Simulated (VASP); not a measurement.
All values below come from LDA (Ceperley-Alder, Perdew-Zunger), VASP's LDA PAW potentials (set 64) (plane waves; VASP).

Input for VASP

INCAR:
```
SYSTEM = InSb
NELM = 100   ! most electronic steps
LREAL = .FALSE.
LASPH = .TRUE.   ! aspherical one-centre terms
ISIF = 2
PREC = Accurate
ENCUT = 300   ! plane-wave cut-off (eV)
LWAVE = .FALSE.
ISMEAR = -1   ! Fermi-Dirac
ALGO = Normal   ! blocked Davidson
EDIFF = 1E-6
LMAXMIX = 4   ! l cut-off of mixed one-centre charges
LCHARG = .FALSE.
SIGMA = 0.05
```

File KPOINTS:
```
Automatic mesh
0
Gamma
6 6 6
0 0 0
```

### POSCAR
```
InSb
1
    0.0000000000     3.2400000000     3.2400000000
    3.2400000000     0.0000000000     3.2400000000
    3.2400000000     3.2400000000     0.0000000000
In Sb
1 1
Direct
  0.0000000000   0.0000000000   0.0000000000
  0.2500000000   0.2500000000   0.2500000000
```

POTCAR, in this order: In_d Sb (LDA.64 set). Program: vasp_std.

The resulting files:

OSZICAR:
```
       N       E                     dE             d eps       ncg     rms          rms(c)
DAV:   1     0.927058101407E+02    0.92706E+02   -0.60681E+03   429   0.935E+02
DAV:   2    -0.222926593067E+01   -0.94935E+02   -0.92780E+02   451   0.258E+02
DAV:   3    -0.819611366131E+01   -0.59668E+01   -0.57667E+01   536   0.723E+01
DAV:   4    -0.834519979732E+01   -0.14909E+00   -0.14904E+00   499   0.136E+01
DAV:   5    -0.835171893824E+01   -0.65191E-02   -0.65190E-02   598   0.224E+00    0.432E+00
DAV:   6    -0.822520762750E+01    0.12651E+00   -0.17601E-01   564   0.699E+00    0.247E+00
DAV:   7    -0.819322111166E+01    0.31987E-01   -0.77968E-02   524   0.277E+00    0.555E-01
DAV:   8    -0.819147281969E+01    0.17483E-02   -0.71989E-03   582   0.114E+00    0.315E-01
DAV:   9    -0.819154235984E+01   -0.69540E-04   -0.51956E-04   476   0.241E-01    0.631E-02
DAV:  10    -0.819154478488E+01   -0.24250E-05   -0.22158E-05   512   0.452E-02    0.340E-02
DAV:  11    -0.819154938472E+01   -0.45998E-05   -0.87469E-06   456   0.382E-02    0.134E-02
DAV:  12    -0.819154929743E+01    0.87289E-07   -0.35412E-07   243   0.877E-03
   1 F= -.81915493E+01 E0= -.81910848E+01  d E =-.929039E-03
```

### OUTCAR
```
------------------------ aborting loop because EDIFF is reached ----------------------------------------
  FORCE on cell =-STRESS in cart. coord.  units (eV):
  Direction    XX          YY          ZZ          XY          YZ          ZX
  --------------------------------------------------------------------------------------
  Total       -0.2873511     -0.2873511     -0.2873511      0.0000000      0.0000000     -0.0000000
  in kB       -6.7679688     -6.7679688     -6.7679688      0.0000000      0.0000000     -0.0000000
  external PRESSURE =      -6.7679688 kB  Pullay stress =       0.0000000 kB
  volume of cell :       68.02
      direct lattice vectors                 reciprocal lattice vectors
     0.000000000  3.240000000  3.240000000    -0.154320988  0.154320988  0.154320988
     3.240000000  0.000000000  3.240000000     0.154320988 -0.154320988  0.154320988
     3.240000000  3.240000000  0.000000000     0.154320988  0.154320988 -0.154320988
  FREE ENERGIE OF THE ION-ELECTRON SYSTEM (eV)
  ---------------------------------------------------
  free  energy   TOTEN  =        -8.1915492974 eV

  energy  without entropy=       -8.1906202585  energy(sigma->0) =       -8.19108478
```
(Selected blocks of OUTCAR.)

### OUTCAR
```
 val. band max:        4.8929726315   @ k =   0.0000   0.0000   0.0000

 cond. band min:       5.3071496310   @ k =   0.5000   0.0000   0.0000


 Fermi energy:         4.9281867716

 k-point     1 :       0.0000    0.0000    0.0000
  band No.  band energies     occupation
      1      -9.6514      2.00000
      2      -9.6514      2.00000
      3      -9.6514      2.00000
      4      -9.5642      2.00000
      5      -9.5642      2.00000
      6      -5.8785      2.00000
      7       4.5188      1.99944
      8       4.8930      1.33828
      9       4.8930      1.33828
     10       4.8930      1.33827
     11       7.7959      0.00000
     12       7.7959      0.00000
     13       7.7959      0.00000

 k-point     2 :       0.1667    0.0000    0.0000
  band No.  band energies     occupation
      1      -9.6642      2.00000
      2      -9.6458      2.00000
      3      -9.6458      2.00000
      4      -9.5643      2.00000
      5      -9.5643      2.00000
      6      -5.6288      2.00000
      7       2.3584      2.00000
      8       4.5537      1.99888
      9       4.5537      1.99888
     10       5.7631      0.00000
     11       8.2507      0.00000
     12       8.2507      0.00000
     13       8.5159      0.00000

 k-point     3 :       0.3333    0.0000    0.0000
  band No.  band energies     occupation
      1      -9.6888      2.00000
      2      -9.6360      2.00000
      3      -9.6360      2.00000
      4      -9.5635      2.00000
      5      -9.5635      2.00000
      6      -4.9826      2.00000
      7       0.2152      2.00000
      8       4.0697      2.00000
      9       4.0697      2.00000
     10       5.4696      0.00004
     11       8.6550      0.00000
     12       8.6550      0.00000
     13      10.5622      0.00000

 k-point     4 :       0.5000    0.0000    0.0000
  band No.  band energies     occupation
      1      -9.7011      2.00000
      2      -9.6318      2.00000
      3      -9.6318      2.00000
...
```

At this cut-off the stress carries a Pulay error, which pulls relaxed volumes low. Unless said otherwise, spin-orbit coupling is left out, though it shifts the bands of the heavy elements here.

The structure is a typed InSb crystal (F-43m). The cell was not relaxed at this level. The printed band edges don't mark a gap: at Γ the s-like level (4.5188 eV) lies below the threefold p-like level (4.8930 eV), which is only partly filled, so InSb comes out gapless here. Real InSb is a semiconductor with a small direct gap, which LDA closes. The run is one of a series of settings (GGA removed, POTCAR In_d Sb (LDA.64 set) against the base run), some of them coarse on purpose.
